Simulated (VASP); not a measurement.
Output of a VASP run:

### OSZICAR
```
       N       E                     dE             d eps       ncg     rms          rms(c)
DAV:   1     0.548774825479E+01    0.54877E+01   -0.27003E+03   256   0.701E+02
DAV:   2    -0.917877961618E+01   -0.14667E+02   -0.14213E+02   392   0.647E+01
DAV:   3    -0.945814123161E+01   -0.27936E+00   -0.27936E+00   360   0.104E+01
DAV:   4    -0.945930712708E+01   -0.11659E-02   -0.11659E-02   392   0.754E-01
DAV:   5    -0.945931222154E+01   -0.50945E-05   -0.50944E-05   336   0.389E-02    0.351E+00
DAV:   6    -0.896504648372E+01    0.49427E+00   -0.12401E+00   272   0.464E+00    0.197E+00
DAV:   7    -0.889577304350E+01    0.69273E-01   -0.40347E-01   336   0.285E+00    0.919E-01
DAV:   8    -0.889567788373E+01    0.95160E-04   -0.10935E-02   280   0.779E-01    0.232E-01
DAV:   9    -0.889567385043E+01    0.40333E-05   -0.13787E-04   376   0.915E-02    0.160E-01
DAV:  10    -0.889575928347E+01   -0.85433E-04   -0.19785E-04   296   0.819E-02    0.619E-02
DAV:  11    -0.889575400375E+01    0.52797E-05   -0.77670E-06   296   0.151E-02    0.352E-02
DAV:  12    -0.889575210239E+01    0.19014E-05   -0.14969E-05   256   0.181E-02    0.519E-03
DAV:  13    -0.889575219078E+01   -0.88392E-07   -0.49439E-07   224   0.455E-03
   1 F= -.68886936E+01 E0= -.68886879E+01  d E =-.688869E+01
       N       E                     dE             d eps       ncg     rms          rms(c)
DAV:   1    -0.884564553389E+01    0.50107E-01   -0.17028E+00   280   0.759E+00    0.114E+00
DAV:   2    -0.879152788048E+01    0.54118E-01   -0.14141E-01   256   0.187E+00    0.581E-01
DAV:   3    -0.878240471604E+01    0.91232E-02   -0.41264E-02   272   0.934E-01    0.138E-01
DAV:   4    -0.878192854644E+01    0.47617E-03   -0.10596E-03   264   0.241E-01    0.894E-02
DAV:   5    -0.878176646400E+01    0.16208E-03   -0.81244E-05   336   0.780E-02    0.374E-02
DAV:   6    -0.878176476451E+01    0.16995E-05   -0.10124E-06   264   0.769E-03    0.309E-02
DAV:   7    -0.878175960784E+01    0.51567E-05   -0.71278E-06   264   0.126E-02    0.356E-03
DAV:   8    -0.878175959463E+01    0.13214E-07   -0.37668E-07   144   0.361E-03
   2 F= -.69637139E+01 E0= -.69635024E+01  d E =-.750203E-01
       N       E                     dE             d eps       ncg     rms          rms(c)
DAV:   1    -0.882765621353E+01   -0.45897E-01   -0.68619E-02   272   0.150E+00    0.228E-01
DAV:   2    -0.882546608417E+01    0.21901E-02   -0.59032E-03   256   0.382E-01    0.120E-01
DAV:   3    -0.882504760294E+01    0.41848E-03   -0.19157E-03   264   0.198E-01    0.254E-02
DAV:   4    -0.882502460790E+01    0.22995E-04   -0.43506E-05   272   0.496E-02    0.174E-02
DAV:   5    -0.882501150427E+01    0.13104E-04   -0.34500E-06   320   0.164E-02    0.645E-03
DAV:   6    -0.882501159739E+01   -0.93114E-07   -0.72736E-08   128   0.177E-03
   3 F= -.69695811E+01 E0= -.69694537E+01  d E =-.808875E-01
```

### OUTCAR
```
------------------------ aborting loop because EDIFF is reached ----------------------------------------
  FORCE on cell =-STRESS in cart. coord.  units (eV):
  Direction    XX          YY          ZZ          XY          YZ          ZX
  --------------------------------------------------------------------------------------
  Total        1.8606627      1.8606627      1.8606627      0.0000000      0.0000000     -0.0000000
  in kB       50.1409965     50.1409965     50.1409965      0.0000000      0.0000000     -0.0000000
  external PRESSURE =       0.1409965 kB  Pullay stress =      50.0000000 kB
  volume of cell :       59.45
      direct lattice vectors                 reciprocal lattice vectors
     0.000000000  3.097788468  3.097788468    -0.161405469  0.161405469  0.161405469
     3.097788468  0.000000000  3.097788468     0.161405469 -0.161405469  0.161405469
     3.097788468  3.097788468 -0.000000000     0.161405469  0.161405469 -0.161405469
  FREE ENERGIE OF THE ION-ELECTRON SYSTEM (eV)
  ---------------------------------------------------
  free  energy   TOTEN  =        -8.8250115974 eV

  energy  without entropy=       -8.8247568026  energy(sigma->0) =       -8.82488420
  enthalpy is  TOTEN    =        -6.9695810877 eV   P V=        1.8554305097

 reached required accuracy - stopping structural energy minimisation
```
(Selected blocks of OUTCAR.)

File POSCAR:
```
Mg2Si
1
    0.0000000000     3.1799738354     3.1799738354
    3.1799738354     0.0000000000     3.1799738354
    3.1799738354     3.1799738354     0.0000000000
Mg Si
2 1
Direct
  0.2500000000   0.2500000000   0.2500000000
  0.7500000000   0.7500000000   0.7500000000
  0.0000000000   0.0000000000   0.0000000000
```

Problem. Write an INCAR and KPOINTS that could have produced this output.

Solution. This is not unique; one that fits is the input of the run itself, PBE GGA, plane waves, VASP's PBE PAW potentials (set 64).

**INCAR**
```
ALGO = Normal
EDIFF = 1E-6
EDIFFG = -0.02
ENCUT = 500
GGA = PE
IBRION = 2
ISIF = 3
ISMEAR = 0
LASPH = T
LCHARG = F
LREAL = F
LWAVE = F
NELM = 100
NSW = 40
PREC = Accurate
PSTRESS = 50
SIGMA = 0.05
SYSTEM = Mg2Si
```

### KPOINTS
```
kpoints
0
gamma
6 6 6
```

POTCAR, in this order: Mg Si (PBE.64 set). Program: vasp_std.

Energy and stress use the plane-wave basis of the starting cell.

The compound is Mg2Si in the antifluorite structure. This run relaxes it under an external pressure of 5 GPa. Symmetry was kept, so distortions that lower it aren't found.
